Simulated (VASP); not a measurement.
VASP runs on Ca3CdO4 (space group Cmmm) share one base input (LDA (Ceperley-Alder, Perdew-Zunger), plane waves, VASP's LDA PAW potentials (set 64)) and change the settings named in each case.

**INCAR**
```
ALGO = Normal
EDIFF = 1E-6
ENCUT = 400
ISIF = 2
ISMEAR = 0
LASPH = .True.
LCHARG = .False.
LMAXMIX = 4
LREAL = .False.
LWAVE = .False.
NELM = 100
PREC = Accurate
SIGMA = 0.01
SYSTEM = Ca3CdO4
```

File POSCAR:
```
Ca3CdO4
1
    3.3072640000    -4.6941350000     0.0000000000
    3.3072640000     4.6941350000     0.0000000000
    0.0000000000     0.0000000000     3.3319270000
Ca Cd O
3 1 4
Direct
  0.5000000000   0.5000000000   0.0000000000
  0.5000000000   0.0000000000   0.5000000000
  0.0000000000   0.5000000000   0.5000000000
  0.0000000000   0.0000000000   0.0000000000
  0.2526000000   0.7474000000   0.0000000000
  0.7474000000   0.2526000000   0.0000000000
  0.2527100000   0.2527100000   0.5000000000
  0.7472900000   0.7472900000   0.5000000000
```

KPOINTS:
```
Automatic mesh
0
Gamma
4 4 7
0 0 0
```

POTCAR, in this order: Ca_sv Cd O (LDA.64 set). Program: vasp_std.

| change | E(σ→0) (eV/atom) | pressure (GPa) |
|---|---|---|
| base run | -6.5278 | -3.67 |
| GGA = PS, POTCAR Ca_sv Cd O (PBE.64 set) | -6.1083 | 0.91 |
| GGA_COMPAT = .FALSE., LNONCOLLINEAR = .TRUE., LSORBIT = .TRUE., MAGMOM = 0.0 0.0 0.0 0.0 0.0 0.0 0.0 0.0 0.0 0.0 0.0 0.0 0.0 0.0 0.0 0.0 0.0 0.0 0.0 0.0 0.0 0.0 0.0 0.0, program vasp_ncl | … | … |
| KPOINTS 3×3×4 Γ-centred mesh | -6.5269 | -3.67 |

Task: Complete the blanks.

Result: 
- GGA_COMPAT = .FALSE., LNONCOLLINEAR = .TRUE., LSORBIT = .TRUE., MAGMOM = 0.0 0.0 0.0 0.0 0.0 0.0 0.0 0.0 0.0 0.0 0.0 0.0 0.0 0.0 0.0 0.0 0.0 0.0 0.0 0.0 0.0 0.0 0.0 0.0, program vasp_ncl, E(σ→0) (eV/atom): -6.5324
- GGA_COMPAT = .FALSE., LNONCOLLINEAR = .TRUE., LSORBIT = .TRUE., MAGMOM = 0.0 0.0 0.0 0.0 0.0 0.0 0.0 0.0 0.0 0.0 0.0 0.0 0.0 0.0 0.0 0.0 0.0 0.0 0.0 0.0 0.0 0.0 0.0 0.0, program vasp_ncl, pressure (GPa): -3.67

Energies of different potentials or functionals have different zeros.  At this cut-off the pressure may carry a Pulay error.

The structure comes from a computed database's Ca3CdO4 entry (Cmmm); how it stands against other phases isn't given here. The cell was not relaxed at this level, its lattice was scaled by up to 2.5 %.
